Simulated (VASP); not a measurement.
All values below come from HSE06 screened hybrid, VASP's PBE PAW potentials (set 64) (plane waves; VASP).

The input files of a VASP run:

INCAR:
```
! general
SYSTEM   = FeGa35N36
PREC     = Normal
ENCUT    = 400
LREAL    = Auto
LASPH    = .TRUE.   ! aspherical one-centre terms
ISYM     = 0
NELECT   = 294.0

! electronic loop
EDIFF    = 1E-5   ! SCF stop (eV)
NELM     = 50   ! most electronic steps
NELMIN   = 4
ALGO     = Normal   ! blocked Davidson
LMAXMIX  = 4   ! l cut-off of mixed one-centre charges

! smearing
ISMEAR   = 0   ! Gaussian
SIGMA    = 0.05   ! width (eV)

! functional
GGA      = PE   ! PBE
LHFCALC  = .TRUE.
AEXX     = 0.25
HFSCREEN = 0.2   ! 1/Angstrom
PRECFOCK = Fast

! spin
ISPIN    = 2
MAGMOM   = 71*0.0 3.0

! ions
ISIF     = 0

! output
LWAVE    = .FALSE.
LCHARG   = .FALSE.
LORBIT   = 10
```

File KPOINTS:
```
Automatic mesh
0
Gamma
1 1 1
0 0 0
```

**POSCAR**
```
FeGa35N36
9.7366360
  0.4999999890  -0.8660253723   0.0000000000
  0.4999999890   0.8660253723   0.0000000000
  0.0000000000   0.0000000000   1.0841818448
Ga N Fe
35 36 1
Cartesian
  0.1665545940  -0.0962084981   0.2709284396
  0.1665611526   0.0962558131   1.0838854881
  0.1663107746  -0.0963397834   0.8131336179
  0.1666548795   0.0960803400   0.5422400473
  0.3331317643   0.1925367793   0.2713339580
  0.3331486234   0.3849343789   1.0840054983
  0.3331721860   0.1923146351   0.8126184973
  0.3333336426   0.3847836342   0.5423427678
  0.4999513263   0.4811191041   0.2710604432
  0.4998573616   0.6735014806   1.0840101850
  0.4997454570   0.4810330434   0.8132261266
  0.4997125450   0.6735983498   0.5418222004
  0.3331355760  -0.3848701035   0.2713046561
  0.3332201602  -0.1924514289   1.0839724136
  0.3330747082  -0.3851070244   0.8133460987
  0.3330167599  -0.1922535556   0.5422675995
  0.4997373993  -0.0960585415   0.2714472991
  0.4998293879   0.0962685709   1.0837387372
  0.4995184024  -0.0961711012   0.8127154885
  0.6664911568   0.1923368249   0.2714529076
  0.6665460839   0.3847689729   1.0841147900
  0.6660929957   0.1921900313   0.8126931579
  0.6660611919   0.3846586699   0.5423468487
  0.4999274494  -0.6736157462   0.2711887416
  0.4999197969  -0.4811140055   0.0001923767
  0.4997411618  -0.6735715242   0.8131137882
  0.4997519143  -0.4811334575   0.5419754428
  0.6665894222  -0.3847205610   0.2713374691
  0.6664277966  -0.1924163574   1.0841458841
  0.6662681668  -0.3848638203   0.8132718576
  0.6662274823  -0.1921261011   0.5423272838
  0.8331668574  -0.0961284256   0.2710748612
  0.8331732362   0.0963077888   1.0839042452
  0.8330056990  -0.0963114406   0.8132809187
  0.8326735899   0.0960747301   0.5423585889
  0.1663525550  -0.0961993951   0.4750661627
  0.1665260133   0.0962415264   0.2040410984
  0.1664697221  -0.0962835476   1.0172939656
  0.1662964201   0.0960940209   0.7463186618
  0.3324558675   0.1928137362   0.4754963583
  0.3331524415   0.3850450252   0.2041954881
  0.3330563590   0.1925835286   1.0170360339
  0.3329824448   0.3850065936   0.7464714304
  0.4997156725   0.4810637665   0.4751891732
  0.4997905046   0.6736215787   0.2040958015
  0.4998992402   0.4810864442   1.0173529365
  0.4996425238   0.6734573959   0.7462304812
  0.3328256460  -0.3848692826   0.4755471924
  0.3332082969  -0.1924670507   0.2041729355
  0.3332340997  -0.3849564421   1.0174912780
  0.3328428334  -0.1927012604   0.7464150079
  0.4995527131  -0.0967422000   0.4756302958
  0.4997981393   0.0962923000   0.2039536323
  0.4998303000  -0.0963394657   1.0171101570
  0.4995874863   0.0961013349   0.7451955671
  0.6667390203   0.1926524446   0.4755732174
  0.6665905913   0.3848187944   0.2042708919
  0.6666039837   0.1924563769   1.0171023967
  0.6663996325   0.3848413235   0.7464490434
  0.4996335396  -0.6737851837   0.4754228547
  0.4999224650  -0.4810647420   0.2044767401
  0.4998774254  -0.6735290723   1.0173111998
  0.4997168464  -0.4811438758   0.7462055619
  0.6665286658  -0.3847450197   0.4755188080
  0.6664669593  -0.1922752252   0.2043043144
  0.6664977997  -0.3848547296   1.0174485134
  0.6663466593  -0.1924610940   0.7464493171
  0.8329474341  -0.0961916228   0.4751954669
  0.8331985722   0.0963327327   0.2041027484
  0.8331962829  -0.0962676161   1.0174301349
  0.8330741955   0.0961348232   0.7464770967
  0.4995296529   0.0962221329   0.5419310975
```

POTCAR, in this order: Ga N Fe (PBE.64 set). Program: vasp_gam. Read from the step before: WAVECAR.

The run wrote:

**OSZICAR**
```
       N       E                     dE             d eps       ncg     rms          rms(c)
DAV:   1    -0.530500334969E+03   -0.53050E+03   -0.22691E+01   920   0.167E+01    0.107E+01
DAV:   2    -0.530596041555E+03   -0.95707E-01   -0.15600E+00  1032   0.970E+00    0.986E+00
DAV:   3    -0.530619257698E+03   -0.23216E-01   -0.45831E-01   944   0.154E+00    0.583E+00
DAV:   4    -0.530593190814E+03    0.26067E-01   -0.51507E-02  1096   0.173E+00    0.271E+00
DAV:   5    -0.530589271398E+03    0.39194E-02   -0.12438E-02  1064   0.400E-01    0.156E+00
DAV:   6    -0.530586007292E+03    0.32641E-02   -0.41080E-03  1048   0.583E-01    0.109E+00
DAV:   7    -0.530585374959E+03    0.63233E-03   -0.22914E-03  1072   0.284E-01    0.658E-01
DAV:   8    -0.530585114433E+03    0.26053E-03   -0.45613E-04  1072   0.998E-02    0.320E-01
DAV:   9    -0.530585046385E+03    0.68048E-04   -0.14330E-04  1016   0.526E-02    0.184E-01
DAV:  10    -0.530585023022E+03    0.23363E-04   -0.35997E-05   768   0.534E-02    0.129E-01
DAV:  11    -0.530585018679E+03    0.43428E-05   -0.24804E-05   576   0.328E-02
   1 F= -.53058502E+03 E0= -.53058502E+03  d E =-.749086E-08  mag=     6.0019
```

### OUTCAR
```
------------------------ aborting loop because EDIFF is reached ----------------------------------------
  volume of cell :      866.68
      direct lattice vectors                 reciprocal lattice vectors
     4.868317893 -8.432173817  0.000000000     0.102704879 -0.059296690  0.000000000
     4.868317893  8.432173817  0.000000000     0.102704879  0.059296690  0.000000000
     0.000000000  0.000000000 10.556283981     0.000000000  0.000000000  0.094730305
  FREE ENERGIE OF THE ION-ELECTRON SYSTEM (eV)
  ---------------------------------------------------
  free  energy   TOTEN  =      -530.5850186789 eV

  energy  without entropy=     -530.5850186714  energy(sigma->0) =     -530.58501868

  exchange ACFDT corr.  =         0.00000000  see jH, gK, PRB 81, 115126

 total charge

# of ion       s       p       d       tot
------------------------------------------
    1        1.020   1.397   0.383   2.800
    2        1.020   1.396   0.383   2.799
    3        1.020   1.397   0.384   2.801
    4        1.021   1.398   0.384   2.802
    5        1.019   1.392   0.382   2.793
    6        1.020   1.396   0.383   2.799
    7        1.020   1.393   0.383   2.796
    8        1.021   1.397   0.383   2.802
    9        1.020   1.396   0.383   2.799
   10        1.020   1.397   0.384   2.801
   11        1.020   1.397   0.384   2.801
   12        1.020   1.394   0.382   2.797
   13        1.020   1.395   0.383   2.797
   14        1.020   1.396   0.383   2.799
   15        1.020   1.397   0.383   2.801
   16        1.021   1.397   0.384   2.802
   17        1.019   1.392   0.382   2.794
   18        1.020   1.393   0.382   2.795
   19        1.020   1.393   0.383   2.796
   20        1.019   1.393   0.383   2.794
   21        1.020   1.396   0.383   2.798
   22        1.020   1.393   0.383   2.796
   23        1.021   1.397   0.384   2.802
   24        1.020   1.395   0.383   2.798
   25        1.020   1.396   0.383   2.798
   26        1.020   1.397   0.383   2.800
   27        1.019   1.394   0.382   2.795
   28        1.020   1.395   0.383   2.798
   29        1.020   1.396   0.383   2.799
   30        1.020   1.397   0.383   2.800
   31        1.021   1.397   0.383   2.802
   32        1.020   1.397   0.383   2.800
   33        1.020   1.396   0.383   2.799
   34        1.020   1.397   0.383   2.800
   35        1.021   1.397   0.383   2.802
   36        1.236   2.452   0.000   3.688
   37        1.236   2.452   0.000   3.687
   38        1.235   2.453   0.000   3.688
   39        1.236   2.453   0.000   3.688
   40        1.242   2.448   0.000   3.689
   41        1.236   2.451   0.000   3.687
   42        1.235   2.452   0.000   3.688
   43        1.236   2.453   0.000   3.688
   44        1.236   2.453   0.000   3.688
   45        1.235   2.452   0.000   3.688
   46        1.235   2.453   0.000   3.689
   47        1.236   2.452   0.000   3.687
   48        1.237   2.448   0.000   3.685
   49        1.236   2.452   0.000   3.687
   50        1.235   2.453   0.000   3.689
   51        1.236   2.453   0.000   3.688
   52        1.242   2.448   0.000   3.690
   53        1.237   2.450   0.000   3.686
   54        1.235   2.452   0.000   3.688
   55        1.239   2.453   0.000   3.692
   56        1.242   2.447   0.000   3.689
   57        1.236   2.452   0.000   3.687
   58        1.235   2.453   0.000   3.688
   59        1.236   2.453   0.000   3.688
   60        1.237   2.448   0.000   3.685
   61        1.235   2.452   0.000   3.687
   62        1.235   2.453   0.000   3.688
   63        1.236   2.452   0.000   3.688
   64        1.237   2.448   0.000   3.685
   65        1.236   2.452   0.000   3.687
   66        1.235   2.453   0.000   3.689
   67        1.236   2.453   0.000   3.688
   68        1.236   2.452   0.000   3.688
   69        1.236   2.451   0.000   3.687
   70        1.235   2.453   0.000   3.688
   71        1.236   2.453   0.000   3.688
   72        0.460   0.607   5.844   6.911
--------------------------------------------------
tot         80.673 137.708  19.250 237.631

 magnetization (x)

# of ion       s       p       d       tot
------------------------------------------
    1        0.009  -0.000  -0.000   0.008
    2        0.008  -0.000  -0.000   0.008
    3        0.009  -0.001  -0.000   0.008
    4        0.009   0.003   0.005   0.017
    5        0.011   0.005   0.004   0.020
    6        0.008  -0.000  -0.000   0.008
    7        0.010   0.007   0.004   0.021
    8        0.009   0.003   0.005   0.017
    9        0.009  -0.000  -0.000   0.008
   10        0.009  -0.001  -0.000   0.008
   11        0.009  -0.001  -0.000   0.008
   12        0.009  -0.002  -0.000   0.007
   13        0.009  -0.001  -0.000   0.007
...
```
(Selected blocks of OUTCAR.)

The cell is charged, with a uniform compensating background. The supercell is sampled at Γ alone, which is coarse: total energies, pressure and levels can be off, energies of defects by several tenths of an eV. Only Fe was given a starting moment, and other spin states were not tried in this run. The total moment of 6 μB, with about 4 μB on Fe and a little on every Ga, points to high-spin Fe³⁺ (d⁵) plus the added electron spread over the conduction band with parallel spin. It is not the localised Fe²⁺ (d⁶) state of the acceptor, whose high-spin moment would be 4 μB, so the energy should not be used for that state.

The cell is a supercell with a defect, built from GaN (wurtzite): Fe_Ga, charge -1. The cell's shape comes from a PBE relaxation.
